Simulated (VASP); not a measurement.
Given:

```
CELL_PARAMETERS angstrom
      2.46360     0.00000     0.00000
     -1.23180     2.13354     0.00000
      0.00000     0.00000     4.02605
ATOMIC_POSITIONS crystal
  Co 0.66667 0.33333 0.25582
  Co 0.33333 0.66667 0.74418
```

Level of theory: r2SCAN meta-GGA, VASP's PBE PAW potentials (set 64) (plane waves; VASP). Numerical set-up: 400 eV cut-off, 19×19×10 Γ-centred mesh, tetrahedra with Blöchl corrections, potentials Co.

The run has a spin-polarised start. For a metal the tetrahedron method with Blöchl corrections gives inexact stress and forces.

What does the run give for the cell moment, energy per atom (σ→0), pressure, band gap (over mesh and band path) with the smallest direct gap where there is one?

band gap (over mesh and band path): none (metal, semimetal or under 0.01 eV)
cell moment: 3.48 μB
energy per atom (σ→0): -13.209 eV/atom
pressure: 1.01 GPa

Give the moment on each site (PAW-sphere projection).

| site | moment (μB) |
|---|---|
| Co1 | 1.80 |
| Co2 | 1.80 |

Of the energy, only differences to runs with the same potentials and settings are physical.

The structure comes from a computed database's Co entry (P-3m1); how it stands against other phases isn't given here. It was relaxed first.
